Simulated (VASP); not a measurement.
# BiN: band edges, masses and strain

Aim: the gap of BiN, the masses at its band edges and their response to strain. The cell is generated by rule, not measured, and may not be a known phase.

Program: VASP 6.6.1. Level of theory: PBEsol; plane waves and PAW (Bi_d, N), in the first sound run; inputs show where later runs differ. Results are calculated unless marked as measured.

The structure was built from a prototype and need not be the compound's stable phase.

## 1. The structure

Symmetry: Pm-3m, No. 221, cubic system. The conventional cell has a = 3.019 Å, b = 3.019 Å, c = 3.019 Å, α = 90.00°, β = 90.00°, γ = 90.00°. Nearest to Bi lie 8 N at 2.61 Å. Nearest to N lie 8 Bi at 2.61 Å. Farther neighbours and most contacts between anions are not listed.

Coordinates:

```xyz
2
Lattice="3.0190 0.0000 0.0000 0.0000 3.0190 0.0000 0.0000 0.0000 3.0190" Properties=species:S:1:pos:R:3 pbc="T T T"
Bi    0.0000    0.0000    0.0000
N     1.5095    1.5095    1.5095
```

## 2. Relaxation of the atoms

The cell is kept as given; the atoms are relaxed first, so that no residual force shifts the band edges.

The input, INCAR:

```
SYSTEM = BiN
PREC = Accurate
ENCUT = 520
EDIFF = 1E-06
NELM = 100
ISMEAR = 0
SIGMA = 0.02
LREAL = .FALSE.
ALGO = Normal
GGA = PS
NBANDS = 16
LORBIT = 11
LWAVE = .FALSE.
LCHARG = .FALSE.
KPAR = 4
IBRION = 2
NSW = 40
ISIF = 2
EDIFFG = -0.005
```

The input, POSCAR:

```
BiN
1.0
    3.0189600000      0.0000000000      0.0000000000
    0.0000000000      3.0189600000      0.0000000000
    0.0000000000      0.0000000000      3.0189600000
Bi N
1 1
Direct
    0.0000000000      0.0000000000      0.0000000000
    0.5000000000      0.5000000000      0.5000000000
```

The input, KPOINTS:

```
Automatic mesh
0
Gamma
10 10 10
0 0 0
```

PAW data sets: Bi_d and N (PBE family, release 64).

Started as:

```
> mpirun -np 4 vasp_std
```

What it wrote:

```text
[banner, memory and clock lines left out]
running    4 mpi-ranks, on    1 nodes
 distrk:  each k-point on    1 cores,    4 groups
 distr:  one band on    1 cores,    1 groups

 POSCAR found type information on POSCAR BiN
 POSCAR found :  2 types and       2 ions
|                                                                             |
|               ----> ADVICE to this user running VASP <----                  |
|                                                                             |
|     You enforced a specific xc type in the INCAR file but a different       |
|     [... a line on the potential file left out ...]
|     I HOPE YOU KNOW WHAT YOU ARE DOING!                                     |
|                                                                             |

 LDA part: xc-table for (Slater+PW92), standard interpolation
 POSCAR, INCAR and KPOINTS ok, starting setup
 FFT: planning ... GRIDC
 FFT: planning ... GRID_SOFT
 FFT: planning ... GRID
 WAVECAR not read
 entering main loop
       N       E                     dE             d eps       ncg     rms          rms(c)
DAV:   1     0.156280149370E+03    0.15628E+03   -0.10792E+04  1824   0.164E+03
DAV:   2    -0.227652721731E+01   -0.15856E+03   -0.15384E+03  2120   0.404E+02
DAV:   3    -0.118907166351E+02   -0.96142E+01   -0.94680E+01  2152   0.959E+01
DAV:   4    -0.120631921369E+02   -0.17248E+00   -0.17245E+00  2248   0.137E+01
DAV:   5    -0.120695290284E+02   -0.63369E-02   -0.63369E-02  2480   0.231E+00    0.752E+00
DAV:   6    -0.105440640948E+02    0.15255E+01   -0.12822E+01  2704   0.248E+01    0.411E+00
DAV:   7    -0.102786379507E+02    0.26543E+00   -0.13509E+00  2096   0.760E+00    0.148E+00
DAV:   8    -0.102847806777E+02   -0.61427E-02   -0.29850E-01  1904   0.363E+00    0.156E+00
DAV:   9    -0.102622917627E+02    0.22489E-01   -0.59195E-02  1904   0.139E+00    0.248E-01
DAV:  10    -0.102623036513E+02   -0.11889E-04   -0.12832E-03  2296   0.269E-01    0.147E-01
DAV:  11    -0.102622751619E+02    0.28489E-04   -0.25019E-04  2136   0.120E-01    0.134E-02
DAV:  12    -0.102622743374E+02    0.82451E-06   -0.23899E-05  2144   0.311E-02    0.114E-02
DAV:  13    -0.102622735655E+02    0.77187E-06   -0.15005E-06  1400   0.130E-02
   1 F= -.10262274E+02 E0= -.10261999E+02  d E =-.102623E+02
 curvature:   0.00 expect dE= 0.000E+00 dE for cont linesearch  0.000E+00
 trial: gam= 0.00000 g(F)=  0.000E+00 g(S)=  0.000E+00 ort = 0.000E+00 (trialstep = 0.100E+01)
 search vector abs. value=  0.100E-09
 reached required accuracy - stopping structural energy minimisation
```

The job ended after 3.6 s (4 MPI ranks of AMD EPYC 9R45, shared host; peak memory 0.5 GiB).

The logs omit lines about the potential files and the build; timing stands in the text.

From OUTCAR (step 2):

```text
ion  position               nearest neighbor table
   1  0.000  0.000  0.000-   2 2.61   2 2.61   2 2.61   2 2.61   2 2.61   2 2.61   2 2.61   2 2.61

  LATTYP: Found a simple cubic cell.
 ALAT       =     3.0189600000

 Subroutine GETGRP returns: Found 48 space group operations
 (whereof 48 operations were pure point group operations)

The static configuration has the point symmetry O_h .

 Found     56 irreducible k-points:

   k-points           NKPTS =     56   k-points in BZ     NKDIM =     56   number of bands    NBANDS=     16

   dimension x,y,z NGX =    24 NGY =   24 NGZ =   24
   dimension x,y,z NGXF=    48 NGYF=   48 NGZF=   48

   ENCUT  =  520.0 eV  38.22 Ry    6.18 a.u.   5.61  5.61  5.61*2*pi/ulx,y,z

   NELECT =      20.0000    total number of electrons

 k-points in reciprocal lattice and weights: Automatic mesh
   0.00000000  0.00000000  0.00000000       0.001
   0.10000000  0.00000000  0.00000000       0.006
   0.20000000  0.00000000  0.00000000       0.006
   0.30000000  0.00000000  0.00000000       0.006
   0.40000000  0.00000000  0.00000000       0.006
   0.50000000  0.00000000  0.00000000       0.003
   0.10000000  0.10000000  0.00000000       0.012
   0.20000000  0.10000000  0.00000000       0.024
   0.30000000  0.10000000  0.00000000       0.024
[...]
0.50000000  0.50000000  0.40000000       0.006
   0.50000000  0.50000000  0.50000000       0.001

 average (electrostatic) potential at core
       1 -99.6086       2 -56.9255

 E-fermi :  11.4024

 k-point     1 :       0.0000    0.0000    0.0000
  band No.  band energies     occupation
    ...
      6      -6.4238      2.00000
      7       3.5667      2.00000
      8       8.9390      2.00000
      9       8.9390      2.00000
     10       8.9390      2.00000
     11      18.8879      0.00000
     12      18.8879      0.00000
     13      19.7413      0.00000
     14      19.7413      0.00000
     15      19.7413      0.00000
    ...

 k-point     2 :       0.1000    0.0000    0.0000
  band No.  band energies     occupation
    ...
      6      -6.2618      2.00000
      7       3.2041      2.00000
      8       8.9554      2.00000
      9       9.0739      2.00000
     10       9.0739      2.00000
     11      17.7354      0.00000
     12      18.9634      0.00000
     13      19.5374      0.00000
     14      19.5374      0.00000
     15      20.8966      0.00000
    ...

 k-point     3 :       0.2000    0.0000    0.0000
  band No.  band energies     occupation
    ...
      6      -5.7760      2.00000
      7       2.2107      2.00000
      8       9.0813      2.00000
      9       9.4512      2.00000
     10       9.4512      2.00000
     11      16.0428      0.00000
     12      18.9427      0.00000
     13      18.9427      0.00000
     14      19.1878      0.00000
     15      22.7179      0.00000
    ...

  Total        3.3481967      3.3481967      3.3481967      0.0000000     -0.0000000      0.0000000
  in kB      194.9617736    194.9617736    194.9617736      0.0000000     -0.0000000      0.0000000
  external PRESSURE =     194.9617736 kB  Pullay stress =       0.0000000 kB

  energy-cutoff  :      520.00
  volume of cell :       27.52
      direct lattice vectors                 reciprocal lattice vectors
     3.018960000  0.000000000  0.000000000     0.331239897  0.000000000  0.000000000
     0.000000000  3.018960000  0.000000000     0.000000000  0.331239897  0.000000000
     0.000000000  0.000000000  3.018960000     0.000000000  0.000000000  0.331239897

 POSITION                                       TOTAL-FORCE (eV/Angst)
 -----------------------------------------------------------------------------------
      0.00000      0.00000      0.00000         0.000000      0.000000      0.000000
      1.50948      1.50948      1.50948         0.000000      0.000000      0.000000
 -----------------------------------------------------------------------------------
    total drift:                                0.000000      0.000000     -0.000000

  FREE ENERGIE OF THE ION-ELECTRON SYSTEM (eV)
  ---------------------------------------------------
  free  energy   TOTEN  =       -10.2622735655 eV

  energy  without entropy=      -10.2617237693  energy(sigma->0) =      -10.26199867

 reached required accuracy - stopping structural energy minimisation

 total charge
# of ion       s       p       d       tot
------------------------------------------
    1        1.616   1.117  10.032  12.765
    2        1.306   2.233   0.000   3.539
--------------------------------------------------
tot          2.923   3.349  10.032  16.304

[... 3 further parts left out ...]
```

CONTCAR:

```
BiN
   1.00000000000000
     3.0189599999999999    0.0000000000000000    0.0000000000000000
     0.0000000000000000    3.0189599999999999    0.0000000000000000
     0.0000000000000000    0.0000000000000000    3.0189599999999999
  Bi              N
     1     1
Direct
     0.0000000000000000    0.0000000000000000    0.0000000000000000
     0.5000000000000000    0.5000000000000000    0.5000000000000000
```

The PAW data sets were made with PBE, which is usual practice but a small mismatch for other functionals. The run keeps the 48 symmetry operations of its start, so it cannot find a distortion of lower symmetry.

The forces vanish from the start, and no atom moves.

This step gave:

```yaml
scf_cycles: 13
electrons: 20
bands: 16
irreducible_k_points: 56
symmetry_operations: 48
free_energy_toten: -10.26 eV
energy_at_zero_smearing: -10.26 eV
fermi_energy: 11.40 eV
pressure: 19.50 GPa
metallic: yes
```

## 3. Bands on a dense mesh

A dense even mesh and a path are solved together, since either alone can miss a band edge.

INCAR, as its differences from that of step 2:

```diff
@@ -10,3 +10,3 @@
 GGA = PS
-NBANDS = 16
+NBANDS = 22
 LORBIT = 11
@@ -15,5 +15,2 @@
 KPAR = 4
-IBRION = 2
-NSW = 40
 ISIF = 2
-EDIFFG = -0.005
```

POSCAR is that of step 2.

The input, KPOINTS:

```
Automatic mesh
0
Gamma
14 14 14
0 0 0
```

The input, KPOINTS_OPT:

```
Line mode
24
Line-mode
Reciprocal
  0.00000000   0.00000000   0.00000000 GAMMA
  0.00000000   0.50000000   0.00000000 X

  0.00000000   0.50000000   0.00000000 X
  0.50000000   0.50000000   0.00000000 M

  0.50000000   0.50000000   0.00000000 M
  0.00000000   0.00000000   0.00000000 GAMMA

  0.00000000   0.00000000   0.00000000 GAMMA
  0.50000000   0.50000000   0.50000000 R

  0.50000000   0.50000000   0.50000000 R
  0.00000000   0.50000000   0.00000000 X

  0.50000000   0.50000000   0.00000000 M
  0.50000000   0.50000000   0.50000000 R
```

Started as:

```
> mpirun -np 4 vasp_std
```

What it wrote:

```text
[banner, memory and clock lines left out]
running    4 mpi-ranks, on    1 nodes
 distrk:  each k-point on    1 cores,    4 groups
 distr:  one band on    1 cores,    1 groups

 POSCAR found type information on POSCAR BiN
 POSCAR found :  2 types and       2 ions
 [... a notice as in an earlier step ...]

 LDA part: xc-table for (Slater+PW92), standard interpolation
 POSCAR, INCAR and KPOINTS ok, starting setup
 FFT: planning ... GRIDC
 FFT: planning ... GRID_SOFT
 FFT: planning ... GRID
 WAVECAR not read
 entering main loop
       N       E                     dE             d eps       ncg     rms          rms(c)
DAV:   1     0.181161081232E+03    0.18116E+03   -0.99100E+03  5532   0.120E+03
DAV:   2     0.279846012511E+01   -0.17836E+03   -0.16795E+03  5552   0.358E+02
DAV:   3    -0.117524706749E+02   -0.14551E+02   -0.14370E+02  6354   0.903E+01
DAV:   4    -0.120645329640E+02   -0.31206E+00   -0.31186E+00  6246   0.132E+01
DAV:   5    -0.120720544776E+02   -0.75215E-02   -0.75211E-02  6768   0.201E+00    0.751E+00
DAV:   6    -0.105602436134E+02    0.15118E+01   -0.10891E+01  8368   0.180E+01    0.415E+00
DAV:   7    -0.102829034795E+02    0.27734E+00   -0.11304E+00  6956   0.555E+00    0.144E+00
DAV:   8    -0.102852993026E+02   -0.23958E-02   -0.22477E-01  6202   0.272E+00    0.154E+00
DAV:   9    -0.102648192686E+02    0.20480E-01   -0.33627E-02  6098   0.108E+00    0.211E-01
DAV:  10    -0.102648662187E+02   -0.46950E-04   -0.54423E-04  6320   0.153E-01    0.173E-01
DAV:  11    -0.102648697296E+02   -0.35109E-05   -0.79448E-05  7200   0.636E-02    0.135E-01
DAV:  12    -0.102648384538E+02    0.31276E-04   -0.40485E-05  6250   0.454E-02    0.377E-02
DAV:  13    -0.102648363908E+02    0.20631E-05   -0.30227E-06  6680   0.134E-02    0.214E-02
DAV:  14    -0.102648349218E+02    0.14689E-05   -0.25522E-06  6442   0.159E-02    0.111E-03
DAV:  15    -0.102648349219E+02   -0.12051E-09   -0.99270E-08  3288   0.285E-03
   1 F= -.10264835E+02 E0= -.10264720E+02  d E =-.230065E-03
 Start KPOINTS_OPT (optional k-point list driver)
k-point batch [1-120\144]
       N       E                     dE             ncg
DAV:   1     0.143576892980E+05   -0.56821E+05     5538
DAV:   2    -0.661513919285E+04   -0.20973E+05     5582
DAV:   3    -0.830632976892E+04   -0.16912E+04     6476
DAV:   4    -0.834313806859E+04   -0.36808E+02     6236
DAV:   5    -0.834403281477E+04   -0.89475E+00     6992
DAV:   6    -0.834406310383E+04   -0.30289E-01     6886
DAV:   7    -0.834406415152E+04   -0.10477E-02     7414
DAV:   8    -0.834406416681E+04   -0.15286E-04     5236
DAV:   9    -0.834406416725E+04   -0.44096E-06     4228
k-point batch [121-144\144]
       N       E                     dE             ncg
DAV:   1     0.665963723010E+05   -0.20106E+05     1128
DAV:   2     0.624720914341E+05   -0.41243E+04     1130
DAV:   3     0.621473316492E+05   -0.32476E+03     1302
DAV:   4     0.621405217646E+05   -0.68099E+01     1308
DAV:   5     0.621403453370E+05   -0.17643E+00     1432
DAV:   6     0.621403406790E+05   -0.46580E-02     1392
DAV:   7     0.621403405107E+05   -0.16835E-03     1506
DAV:   8     0.621403405094E+05   -0.12540E-05     1094
DAV:   9     0.621403405094E+05   -0.36685E-07      882
```

Elapsed: 15 s, on 4 MPI ranks; peak memory 0.79 GiB; 54 s of CPU time.

From OUTCAR (step 3):

```text
The static configuration has the point symmetry O_h .

 Found    120 irreducible k-points:

   k-points           NKPTS =    120   k-points in BZ     NKDIM =    120   number of bands    NBANDS=     22

   NELECT =      20.0000    total number of electrons

 E-fermi :  11.4181

 k-point     1 :       0.0000    0.0000    0.0000
  band No.  band energies     occupation
    ...
      6      -6.4212      2.00000
      7       3.5718      2.00000
      8       8.9458      2.00000
      9       8.9458      2.00000
     10       8.9458      2.00000
     11      18.8873      0.00000
     12      18.8873      0.00000
     13      19.7437      0.00000
     14      19.7437      0.00000
     15      19.7437      0.00000
    ...

 k-point     2 :       0.0714    0.0000    0.0000
  band No.  band energies     occupation
    ...
      6      -6.3385      2.00000
      7       3.3847      2.00000
      8       8.9517      2.00000
      9       9.0153      2.00000
     10       9.0153      2.00000
     11      18.1688      0.00000
     12      18.9259      0.00000
     13      19.6395      0.00000
     14      19.6395      0.00000
     15      20.4601      0.00000
    ...

  Total        3.3550406      3.3550406      3.3550406      0.0000000     -0.0000000      0.0000000
  in kB      195.3602855    195.3602855    195.3602855      0.0000000     -0.0000000      0.0000000
  external PRESSURE =     195.3602855 kB  Pullay stress =       0.0000000 kB

  FREE ENERGIE OF THE ION-ELECTRON SYSTEM (eV)
  ---------------------------------------------------
  free  energy   TOTEN  =       -10.2648349219 eV

  energy  without entropy=      -10.2646048572  energy(sigma->0) =      -10.26471989

 total charge
# of ion       s       p       d       tot
------------------------------------------
    1        1.616   1.115  10.032  12.763
    2        1.307   2.233   0.000   3.540
--------------------------------------------------
tot          2.924   3.348  10.032  16.303

[... 7 parts as in an earlier step ...]

[... 6 further parts left out ...]
```

Numbers from this step:

```yaml
scf_cycles: 15
bands: 22
irreducible_k_points: 120
fermi_energy: 11.42 eV
pressure: 19.54 GPa
```

The electronic bands at the labelled points (eV, zero at the Fermi level; # counts the bands kept):

```
          point      #1     #2     #3     #4     #5     #6     #7
              Γ   -7.85  -2.47  -2.47  -2.47   7.47   7.47   8.33
0.48 of the way   -9.71  -2.23  -1.76  -1.76   3.94   7.21   7.21
              X  -13.10  -1.07  -0.70  -0.70   0.70   5.58   5.58
0.52 of the way  -11.96  -5.03  -3.05  -0.66   2.47   4.49   7.02
              M   -9.65  -7.13  -7.13  -0.63   4.09   4.09   9.01
0.52 of the way   -9.97  -4.93  -1.28  -0.01   2.03   5.17   7.16
              Γ   -7.85  -2.47  -2.47  -2.47   7.47   7.47   8.33
0.48 of the way   -9.99  -3.98  -3.98  -0.48   3.52   3.52   4.64
              R   -6.64  -3.13  -3.13  -3.13  -2.32  -2.32  -2.32
0.52 of the way  -11.18  -4.94  -2.62  -2.08   0.80   2.54   6.18
              X  -13.10  -1.07  -0.70  -0.70   0.70   5.58   5.58
      jump to M   -9.65  -7.13  -7.13  -0.63   4.09   4.09   9.01
0.48 of the way   -8.75  -6.04  -6.04  -1.94   1.68   1.68   2.90
              R   -6.64  -3.13  -3.13  -3.13  -2.32  -2.32  -2.32
```

Of the projections kept (Bi, N), the largest for each band there; the rest of the weight can lie on other orbitals:

```
point       #1       #2       #3      #4       #5       #6       #7
    Γ   N 0.53   N 0.75   N 0.75  N 0.75  Bi 1.00  Bi 1.00  Bi 0.66
    X  Bi 0.93  Bi 0.68   N 0.94  N 0.94   N 0.74  Bi 1.00  Bi 1.00
    M  Bi 1.00  Bi 0.61  Bi 0.61  N 1.00   N 0.58   N 0.58  Bi 1.00
    Γ   N 0.53   N 0.75   N 0.75  N 0.75  Bi 1.00  Bi 1.00  Bi 0.66
    R  Bi 1.00   N 0.84   N 0.84  N 0.84  Bi 1.00  Bi 1.00  Bi 1.00
    X  Bi 0.93  Bi 0.68   N 0.94  N 0.94   N 0.74  Bi 1.00  Bi 1.00
```

The electronic bands as a text plot (rows in eV, shown from -8.0 to 8.0 only):

```
    7.7 |***         *    **  **  **
    7.0 |*  *       *       **   * **                ***
    6.3 | *  **    *           **   *               *      *
    5.7 |      ****           **     *                  **
    5.0 |  *      *         **        *  *         *    *
    4.3 |          *********          *** *                 *
    3.7 |   *         * **    *         *              *  *
    3.0 |    *      **    *                *          *    *
    2.3 |                  * *           *        *****     **
    1.7 |     *    *        *               *        * *
    1.0 |      ** *                       *      ** *    *   *
    0.3 |        *                    **   *            *     *
   -0.3 |         * ******   **      *  *   **   * *   *
   -1.0 |     ******      **** *                * *   ******   *
   -1.7 |   ***  *            * *   *    *   **  *   ** *   *   *
   -2.3 |****      *       *   *****      *   ***  **        ** *
   -3.0 |         *             *   **        ******   *       **
   -3.7 |           *     *   **      ***  ********   *         *
   -4.3 |          *                     ****   *    *         *
   -5.0 |            *   *   *                   ****         *
   -5.7 |           *       *                                *
   -6.3 |            ** * **                                *
   -7.0 |             ****                    ***         **   **
   -7.7 |*                       **          *                *
         Γ      X      M          Γ            R        X|M     R
```

At 19.5 GPa the cell is away from the equilibrium volume of this level: left free, it would expand.

(Part 1 of 3 ends here.)

[Lines on the potential files, build, host, timing and source positions are cut from VASP's logs without a mark.]

[Logs are printed without paths, hosts, clocks, repeated set-up lines and the standing remarks that a program may print on its own settings, such as how far it seeks lower states.]

[Hosts, paths, dates, database ids (printed as entryN), source tags and the programs' standing remarks are cut or masked in the printed files.]

[In band tables of VASP the shares of atoms and orbitals are scaled to a sum of 1 inside the atoms' spheres.]
